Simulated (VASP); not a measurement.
# CoSi with PBE + D3(BJ) + U: from relaxation to properties, part 8 of 12

What structure does CoSi take at this level, and what are its properties? The start is a computed cell from the Materials Project.

VASP 6.6.1; PBE with D3(BJ), DFT+U (Co d 3 eV), spin-polarised from a ferromagnetic start; plane waves and PAW (Co, Si).

Still holding for the runs below: A U on the itinerant d states of such a compound is hard to justify; it moves the bands at the Fermi level.

So far. Step 6 (Density of states (PBE + D3(BJ) + U)): The finer mesh and the other smearing move the Fermi level by -0.04 eV from the 6×6×6 run, a small shift, which tests the Fermi level alone. Of the states within 0.3 eV of the Fermi level, the largest shares in the PAW spheres are Co d 83 %. The rest lies in smaller channels or between the spheres. Step 7 (Vibrations at Γ (PBE + D3(BJ) + U)): The three acoustic modes lie within 0.1 cm⁻¹ of zero, and all others are real.

## 8. Independent-particle dielectric function (PBE + D3(BJ) + U)

LOPTICS sums transitions from filled to empty bands. The mesh is finer than in the run before. NBANDS is raised for it.

Input file INCAR:

```
SYSTEM = CoSi
PREC = Accurate
ENCUT = 400
EDIFF = 1E-06
NELM = 100
ISMEAR = 0
SIGMA = 0.05
LREAL = .FALSE.
ALGO = Normal
GGA = PE
IVDW = 12
NBANDS = 90
ISPIN = 2
MAGMOM = 2 2 2 2 0 0 0 0
LDAU = .TRUE.
LDAUTYPE = 2
LDAUL = 2 -1
LDAUU = 3 0
LDAUJ = 0 0
LDAUPRINT = 1
LASPH = .TRUE.
LMAXMIX = 4
LORBIT = 11
LWAVE = .FALSE.
LCHARG = .FALSE.
KPAR = 4
LOPTICS = .TRUE.
NEDOS = 1500
CSHIFT = 0.1
```

Input file POSCAR:

```
CoSi
1.0
    4.3353836542      0.0000000000      0.0000000000
    0.0000000000      4.3353836542      0.0000000000
    0.0000000000      0.0000000000      4.3353836542
Co Si
4 4
Direct
    0.8542424464      0.6457575536      0.3542424464
    0.6457575536      0.3542424464      0.8542424464
    0.3542424464      0.8542424464      0.6457575536
    0.1457575536      0.1457575536      0.1457575536
    0.1565623114      0.3434376886      0.6565623114
    0.3434376886      0.6565623114      0.1565623114
    0.6565623114      0.1565623114      0.3434376886
    0.8434376886      0.8434376886      0.8434376886
```

Input file KPOINTS:

```
Automatic mesh
0
Gamma
9 9 9
0 0 0
```

Potentials, in the order of the species: Co and Si (PBE family, release 64).

Started as:

```bash
> mpirun -np 4 vasp_std
```

The log of the run:

```text
[... set-up lines as in an earlier step ...]
 entering main loop
       N       E                     dE             d eps       ncg     rms          rms(c)
DAV:   1     0.333876671234E+03    0.33388E+03   -0.12727E+04 16320   0.556E+02
DAV:   2    -0.217992623314E+01   -0.33606E+03   -0.29116E+03 16208   0.163E+02
DAV:   3    -0.452889421749E+02   -0.43109E+02   -0.38935E+02 18054   0.596E+01
DAV:   4    -0.466476518850E+02   -0.13587E+01   -0.13491E+01 18800   0.109E+01
DAV:   5    -0.466769735711E+02   -0.29322E-01   -0.29307E-01 24640   0.133E+00    0.311E+01
DAV:   6    -0.514392436222E+02   -0.47623E+01   -0.10175E+01 21546   0.480E+01    0.232E+01
DAV:   7    -0.439231916101E+02    0.75161E+01   -0.86773E+00 20932   0.341E+01    0.803E+00
DAV:   8    -0.438710572874E+02    0.52134E-01   -0.23502E-01 23680   0.316E+00    0.303E+00
DAV:   9    -0.439567253261E+02   -0.85668E-01   -0.71285E-02 24890   0.152E+00    0.162E+00
DAV:  10    -0.439915498300E+02   -0.34825E-01   -0.34418E-02 25072   0.124E+00    0.681E-01
DAV:  11    -0.439954965157E+02   -0.39467E-02   -0.17034E-02 22886   0.509E-01    0.265E-01
DAV:  12    -0.439962993816E+02   -0.80287E-03   -0.29538E-03 19124   0.246E-01    0.141E-01
DAV:  13    -0.439965275160E+02   -0.22813E-03   -0.24904E-04 18560   0.616E-02    0.468E-02
DAV:  14    -0.439965575475E+02   -0.30031E-04   -0.70546E-05 19560   0.319E-02    0.205E-02
DAV:  15    -0.439965611029E+02   -0.35554E-05   -0.55201E-06 19614   0.103E-02    0.883E-03
DAV:  16    -0.439965619065E+02   -0.80359E-06   -0.21466E-06 14978   0.568E-03
   1 F= -.48207096E+02 E0= -.48206191E+02  d E =-.180837E-02  mag=     0.0009
 optical routines
 imaginary and real dielectric function
 recalculating local potential from charge density
 direction            1
 direction            2
 direction            3
```

It took 3.5 min on 4 MPI ranks of AMD EPYC 7R43, shared host; peak memory 2.5 GiB; 13 min of CPU time.

OUTCAR, selected parts (step 8):

```text
   k-points           NKPTS =     45   k-points in BZ     NKDIM =     45   number of bands    NBANDS=     90

   NELECT =      52.0000    total number of electrons

atom =   1  type =  1  l = 2

 onsite density matrix

spin component  1

  0.7673  0.0149 -0.0110 -0.0149  0.0048
  0.0149  0.7673  0.0013 -0.0149 -0.0119
 -0.0110  0.0013  0.7993 -0.0097 -0.0000
 -0.0149 -0.0149 -0.0097  0.7673 -0.0071
  0.0048 -0.0119 -0.0000 -0.0071  0.7993

spin component  2

  0.7673  0.0149 -0.0110 -0.0149  0.0048
  0.0149  0.7673  0.0013 -0.0149 -0.0120
 -0.0110  0.0013  0.7993 -0.0097 -0.0000
 -0.0149 -0.0149 -0.0097  0.7673 -0.0071
  0.0048 -0.0120 -0.0000 -0.0071  0.7993

 occupancies and eigenvectors

  o =  0.7481  v =  0.0000  0.0000  0.0000  0.0000  0.0000  0.6158 -0.7290  0.1300 -0.1132 -0.2443      0.0000  0.0000  0.0000  0.0000  0.0000  0.0000  0.0000  0.0000  0.0000  0.0000
  o =  0.7481  v =  0.0000  0.0000  0.0000  0.0000  0.0000  0.4862  0.2902  0.2443  0.7764  0.1300      0.0000  0.0000  0.0000  0.0000  0.0000  0.0000  0.0000  0.0000  0.0000  0.0000
  o =  0.7482  v = -0.1909  0.7547  0.0468  0.5638  0.2719  0.0000  0.0000  0.0000  0.0000  0.0000      0.0000  0.0000  0.0000  0.0000  0.0000  0.0000  0.0000  0.0000  0.0000  0.0000
  o =  0.7482  v =  0.7612 -0.2153  0.2719  0.5460 -0.0468  0.0000  0.0000  0.0000  0.0000  0.0000      0.0000  0.0000  0.0000  0.0000  0.0000  0.0000  0.0000  0.0000  0.0000  0.0000
  o =  0.7971  v = -0.5774 -0.5774  0.0000  0.5774  0.0000  0.0000  0.0000  0.0000  0.0000  0.0000      0.0000  0.0000  0.0000  0.0000  0.0000  0.0000  0.0000  0.0000  0.0000  0.0000
  o =  0.7972  v =  0.0000  0.0000  0.0000  0.0000  0.0000 -0.5774 -0.5774  0.0000  0.5774  0.0000      0.0000  0.0000  0.0000  0.0000  0.0000  0.0000  0.0000  0.0000  0.0000  0.0000
  o =  0.8035  v =  0.0000 -0.1951  0.3887 -0.1951  0.8791  0.0000  0.0000  0.0000  0.0000  0.0000      0.0000  0.0000  0.0000  0.0000  0.0000  0.0000  0.0000  0.0000  0.0000  0.0000
  o =  0.8035  v =  0.2253 -0.1126 -0.8791  0.1126  0.3887  0.0000  0.0000  0.0000  0.0000  0.0000      0.0000  0.0000  0.0000  0.0000  0.0000  0.0000  0.0000  0.0000  0.0000  0.0000
  o =  0.8035  v =  0.0000  0.0000  0.0000  0.0000  0.0000  0.2260 -0.1130 -0.8800  0.1130  0.3860      0.0000  0.0000  0.0000  0.0000  0.0000  0.0000  0.0000  0.0000  0.0000  0.0000
  o =  0.8035  v =  0.0000  0.0000  0.0000  0.0000  0.0000  0.0000 -0.1957  0.3860 -0.1957  0.8800      0.0000  0.0000  0.0000  0.0000  0.0000  0.0000  0.0000  0.0000  0.0000  0.0000

atom =   2  type =  1  l = 2

 onsite density matrix

spin component  1

  0.7673 -0.0149 -0.0110  0.0149  0.0048
 -0.0149  0.7673 -0.0013 -0.0149  0.0119
 -0.0110 -0.0013  0.7993  0.0097 -0.0000
  0.0149 -0.0149  0.0097  0.7673  0.0071
  0.0048  0.0119 -0.0000  0.0071  0.7993

spin component  2

  0.7673 -0.0149 -0.0110  0.0149  0.0048
 -0.0149  0.7673 -0.0013 -0.0149  0.0120
 -0.0110 -0.0013  0.7993  0.0097 -0.0000
  0.0149 -0.0149  0.0097  0.7673  0.0071
  0.0048  0.0120 -0.0000  0.0071  0.7993

 occupancies and eigenvectors

  o =  0.7481  v =  0.0000  0.0000  0.0000  0.0000  0.0000  0.1391 -0.5992  0.1543 -0.7383  0.2297      0.0000  0.0000  0.0000  0.0000  0.0000  0.0000  0.0000  0.0000  0.0000  0.0000
  o =  0.7481  v =  0.0000  0.0000  0.0000  0.0000  0.0000  0.7722  0.5065  0.2297 -0.2656 -0.1543      0.0000  0.0000  0.0000  0.0000  0.0000  0.0000  0.0000  0.0000  0.0000  0.0000
  o =  0.7482  v =  0.7748  0.4954  0.2314 -0.2794 -0.1502  0.0000  0.0000  0.0000  0.0000  0.0000      0.0000  0.0000  0.0000  0.0000  0.0000  0.0000  0.0000  0.0000  0.0000  0.0000
  o =  0.7482  v =  0.1247 -0.6087  0.1502 -0.7334  0.2314  0.0000  0.0000  0.0000  0.0000  0.0000      0.0000  0.0000  0.0000  0.0000  0.0000  0.0000  0.0000  0.0000  0.0000  0.0000
  o =  0.7971  v =  0.5774 -0.5774 -0.0000  0.5774  0.0000  0.0000  0.0000  0.0000  0.0000  0.0000      0.0000  0.0000  0.0000  0.0000  0.0000  0.0000  0.0000  0.0000  0.0000  0.0000
[...]
spin component  2

  0.7673  0.0149  0.0110  0.0149 -0.0048
  0.0149  0.7673 -0.0013  0.0149  0.0120
  0.0110 -0.0013  0.7993 -0.0097 -0.0000
  0.0149  0.0149 -0.0097  0.7673 -0.0071
 -0.0048  0.0120 -0.0000 -0.0071  0.7993

 occupancies and eigenvectors

  o =  0.7481  v =  0.0000  0.0000  0.0000  0.0000  0.0000 -0.7846  0.3880  0.2541  0.3966 -0.1096      0.0000  0.0000  0.0000  0.0000  0.0000  0.0000  0.0000  0.0000  0.0000  0.0000
  o =  0.7481  v =  0.0000  0.0000  0.0000  0.0000  0.0000  0.0050 -0.6820  0.1096  0.6770  0.2541      0.0000  0.0000  0.0000  0.0000  0.0000  0.0000  0.0000  0.0000  0.0000  0.0000
  o =  0.7482  v =  0.3618  0.4223 -0.2153 -0.7840 -0.1725  0.0000  0.0000  0.0000  0.0000  0.0000      0.0000  0.0000  0.0000  0.0000  0.0000  0.0000  0.0000  0.0000  0.0000  0.0000
  o =  0.7482  v =  0.6965 -0.6615 -0.1725 -0.0349  0.2153  0.0000  0.0000  0.0000  0.0000  0.0000      0.0000  0.0000  0.0000  0.0000  0.0000  0.0000  0.0000  0.0000  0.0000  0.0000
  o =  0.7971  v = -0.5774 -0.5774  0.0000 -0.5774 -0.0000  0.0000  0.0000  0.0000  0.0000  0.0000      0.0000  0.0000  0.0000  0.0000  0.0000  0.0000  0.0000  0.0000  0.0000  0.0000
  o =  0.7972  v =  0.0000  0.0000  0.0000  0.0000  0.0000 -0.5774 -0.5774 -0.0000 -0.5774 -0.0000      0.0000  0.0000  0.0000  0.0000  0.0000  0.0000  0.0000  0.0000  0.0000  0.0000
  o =  0.8035  v =  0.2146 -0.0480  0.9556 -0.1666 -0.1033  0.0000  0.0000  0.0000  0.0000  0.0000      0.0000  0.0000  0.0000  0.0000  0.0000  0.0000  0.0000  0.0000  0.0000  0.0000
  o =  0.8035  v = -0.0684  0.2201  0.1033 -0.1516  0.9556  0.0000  0.0000  0.0000  0.0000  0.0000      0.0000  0.0000  0.0000  0.0000  0.0000  0.0000  0.0000  0.0000  0.0000  0.0000
  o =  0.8035  v =  0.0000  0.0000  0.0000  0.0000  0.0000 -0.1963  0.0012 -0.9557  0.1951 -0.1006      0.0000  0.0000  0.0000  0.0000  0.0000  0.0000  0.0000  0.0000  0.0000  0.0000
  o =  0.8035  v =  0.0000  0.0000  0.0000  0.0000  0.0000 -0.1119  0.2260 -0.1006 -0.1140  0.9557      0.0000  0.0000  0.0000  0.0000  0.0000  0.0000  0.0000  0.0000  0.0000  0.0000

 E-fermi :  12.8289

 spin component 1
 k-point     1 :       0.0000    0.0000    0.0000
  band No.  band energies     occupation
    ...
     23      11.8387      1.00000
     24      11.8387      1.00000
     25      12.8078      0.72394
     26      12.8078      0.72394
     27      12.8078      0.72394
     28      15.6814      0.00000
     29      15.6814      0.00000
     30      15.6814      0.00000
     31      16.0860      0.00000
     32      16.0860      0.00000
    ...

 k-point     2 :       0.1111    0.0000    0.0000
  band No.  band energies     occupation
    ...
     22      11.8171      1.00000
     23      11.8476      1.00000
     24      11.9418      1.00000
     25      12.6294      1.00000
     26      12.7718      0.94660
     27      13.1038      0.00000
     28      15.1945      0.00000
     29      15.3454      0.00000
     30      15.6621      0.00000
     31      15.7402      0.00000
    ...

 Edisp (eV)   -4.21053

  Total      -0.00666    -0.00666    -0.00666     0.00000     0.00000     0.00000
  in kB      -0.13097    -0.13097    -0.13097     0.00000     0.00000     0.00000
  external pressure =       -0.13 kB  Pullay stress =        0.00 kB

 POSITION                                       TOTAL-FORCE (eV/Angst)
 -----------------------------------------------------------------------------------
      3.70347      2.79961      1.53578        -0.003005      0.003005     -0.003005
      2.79961      1.53578      3.70347         0.003005     -0.003005     -0.003005
      1.53578      3.70347      2.79961        -0.003005     -0.003005      0.003005
      0.63191      0.63191      0.63191         0.003005      0.003005      0.003005
      0.67876      1.48893      2.84645        -0.000278      0.000278     -0.000278
      1.48893      2.84645      0.67876         0.000278     -0.000278     -0.000278
      2.84645      0.67876      1.48893        -0.000278     -0.000278      0.000278
      3.65663      3.65663      3.65663         0.000278      0.000278      0.000278
 -----------------------------------------------------------------------------------
    total drift:                                0.000000      0.000000      0.000000

  FREE ENERGIE OF THE ION-ELECTRON SYSTEM (eV)
  ---------------------------------------------------
  free  energy   TOTEN  =       -48.2070955342 eV

  energy  without entropy=      -48.2052871637  energy(sigma->0) =      -48.20619135

 plasma frequency squared (from intraband transitions) (eV^2)
  --------------------------------------------------------------------------------------
       1.035      -0.000       0.000
       0.000       1.035       0.000
       0.000       0.000       1.035

[... 9 parts as in an earlier step ...]

[... 13 further parts left out ...]
```

These are independent-particle spectra without excitons or local fields, and fine structure depends on the mesh and on CSHIFT. The intraband (Drude) part is not in this spectrum.

Numbers from this step:

- SCF cycles: 16
- bands: 90
- irreducible k-points: 45
- Fermi energy: 12.83 eV
- pressure: -0.01310 GPa

The imaginary dielectric function, xx by photon energy; read off at these points:

```
photon energy (eV)  imaginary dielectric function, xx
              0.00                                  0
              0.50                               25.3
              0.80                               43.2
              1.00                               28.7
              1.50                               13.2
              2.00                               15.5
              2.50                               17.5
              3.00                               12.8
              3.50                               11.4
              4.00                               10.8
              4.50                               12.4
              5.00                               11.7
              5.50                               13.7
              5.67                               14.4
              6.00                               12.4
              6.50                               13.3
              7.00                               13.3
              7.50                               10.6
              8.00                               9.65
              8.50                               7.31
              9.00                               6.04
              9.50                               5.26
             10.00                               4.36
             10.50                               3.79
             11.00                               3.28
             11.50                               3.00
             12.00                               2.58
             12.50                               2.33
             13.00                               2.20
             13.50                               2.05
             14.00                               1.76
             14.50                               1.50
             15.00                               1.38
             15.50                               1.17
             16.00                               1.10
             16.50                              0.916
             17.00                              0.840
             17.50                              0.787
             18.00                              0.704
             18.50                              0.653
             19.00                              0.627
             19.50                              0.587
             20.00                              0.507
             20.50                              0.474
             21.00                              0.439
             21.50                              0.395
             22.00                              0.387
             22.50                              0.400
             23.00                              0.386
             23.50                              0.396
             24.00                              0.370
             24.50                              0.348
```

Table of real dielectric function, xx by photon energy:

```
photon energy (eV)  real dielectric function, xx
                 0                          51.9
                 1                          6.95
                 2                          12.5
                 3                          5.49
                 4                          6.95
                 5                          5.49
                 6                          2.39
                 7                         -1.77
                 8                         -4.03
                 9                         -3.84
                10                         -3.40
                11                         -2.86
                12                         -2.39
                13                         -1.95
                14                         -1.85
                15                         -1.59
                16                         -1.28
                17                        -0.968
                18                        -0.814
                19                        -0.570
                20                        -0.427
                21                        -0.296
                22                        -0.120
                23                       -0.0315
                24                        0.0276
```

(Part 8 of 12 ends here.)

[Lines on the potential files, build, host, timing and source positions are cut from VASP's logs without a mark.]

[Logs are printed without paths, hosts, clocks, repeated set-up lines and the standing remarks that a program may print on its own settings, such as how far it seeks lower states.]

[Hosts, paths, dates, database ids (printed as entryN), source tags and the programs' standing remarks are cut or masked in the printed files.]

[A measured line is paired with the nearest computed mode of its activity, which favours agreement.]

[In band tables of VASP the shares of atoms and orbitals are scaled to a sum of 1 inside the atoms' spheres.]
